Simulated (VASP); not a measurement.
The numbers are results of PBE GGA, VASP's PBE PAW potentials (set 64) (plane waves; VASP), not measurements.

VASP input:

**KPOINTS**
```
kpoints
0
G
 12 12 1
0 0 0
```

**POSCAR**
```
WS2 bilayer
1.0
  3.1853034991   0.0000000000   0.0000000000
 -1.5926517495   2.7585537366   0.0000000000
  0.0000000000   0.0000000000  28.6382445249
W S
2 4
Cart
  1.5926533422   0.9195169927  10.8305006486
 -0.0000015926   1.8390367439  17.8077438763
 -0.0000015926   1.8390367439  12.4035982805
 -0.0000015926   1.8390367439   9.2582677398
  1.5926533422   0.9195169927  19.3799767851
  1.5926533422   0.9195169927  16.2346462444
```

**INCAR**
```
SYSTEM = WS2 bilayer
PREC = Normal; ENCUT = 400; LREAL = .FALSE.
LASPH = .TRUE.
EDIFF = 1E-6; NELM = 100; NELMIN = 4
ALGO = Normal; LMAXMIX = 6
ISMEAR = 0; SIGMA = 0.05
GGA = PE
LWAVE = .FALSE.; LCHARG = .FALSE.; LORBIT = 11
LVHAR = .TRUE.
```

POTCAR, in this order: W_sv S (PBE.64 set). Program: vasp_std. Read from the step before: WAVECAR.

Output of the run:

File OSZICAR:
```
       N       E                     dE             d eps       ncg     rms          rms(c)
DAV:   1    -0.473505885164E+02   -0.47351E+02   -0.48176E-04  1314   0.245E-01    0.136E-02
DAV:   2    -0.473505784435E+02    0.10073E-04   -0.60528E-05  1573   0.589E-02    0.699E-03
DAV:   3    -0.473505791494E+02   -0.70585E-06   -0.66241E-06  1305   0.135E-02    0.365E-03
DAV:   4    -0.473505791398E+02    0.95879E-08   -0.64883E-07   945   0.650E-03
   1 F= -.47350579E+02 E0= -.47350579E+02  d E =-.491311E-31
```

OUTCAR:
```
------------------------ aborting loop because EDIFF is reached ----------------------------------------
  FORCE on cell =-STRESS in cart. coord.  units (eV):
  Direction    XX          YY          ZZ          XY          YZ          ZX
  --------------------------------------------------------------------------------------
  Total        0.0992194      0.0992194     -0.0552209      0.0000000      0.0000000      0.0000000
  in kB        0.6317258      0.6317258     -0.3515888      0.0000000      0.0000000      0.0000000
  external PRESSURE =       0.3039543 kB  Pullay stress =       0.0000000 kB
  volume of cell :      251.64
      direct lattice vectors                 reciprocal lattice vectors
     3.185303499  0.000000000  0.000000000     0.313941827  0.181254399  0.000000000
    -1.592651750  2.758553737  0.000000000     0.000000000  0.362508798  0.000000000
     0.000000000  0.000000000 28.638244525     0.000000000  0.000000000  0.034918341
 POSITION                                       TOTAL-FORCE (eV/Angst)
 -----------------------------------------------------------------------------------
      1.59265      0.91952     10.83050         0.000000      0.000000      0.009234
     -0.00000      1.83904     17.80774         0.000000      0.000000     -0.009234
     -0.00000      1.83904     12.40360        -0.000000      0.000000     -0.024525
     -0.00000      1.83904      9.25827        -0.000000     -0.000000      0.003716
      1.59265      0.91952     19.37998        -0.000000      0.000000     -0.003716
      1.59265      0.91952     16.23465         0.000000     -0.000000      0.024525
 -----------------------------------------------------------------------------------
    total drift:                                0.000000     -0.000000      0.000000
  FREE ENERGIE OF THE ION-ELECTRON SYSTEM (eV)
  ---------------------------------------------------
  free  energy   TOTEN  =       -47.3505791398 eV

  energy  without entropy=      -47.3505791398  energy(sigma->0) =      -47.35057914

 total charge

# of ion       s       p       d       tot
------------------------------------------
    1        2.317   6.320   3.357  11.994
    2        2.317   6.320   3.357  11.994
    3        1.358   2.358   0.000   3.716
    4        1.358   2.358   0.000   3.717
    5        1.358   2.358   0.000   3.717
    6        1.358   2.358   0.000   3.716
--------------------------------------------------
tot         10.068  22.073   6.713  38.854
```
(Selected blocks of OUTCAR.)

The cell is a sheet with vacuum, built from WS2 (2H layered).
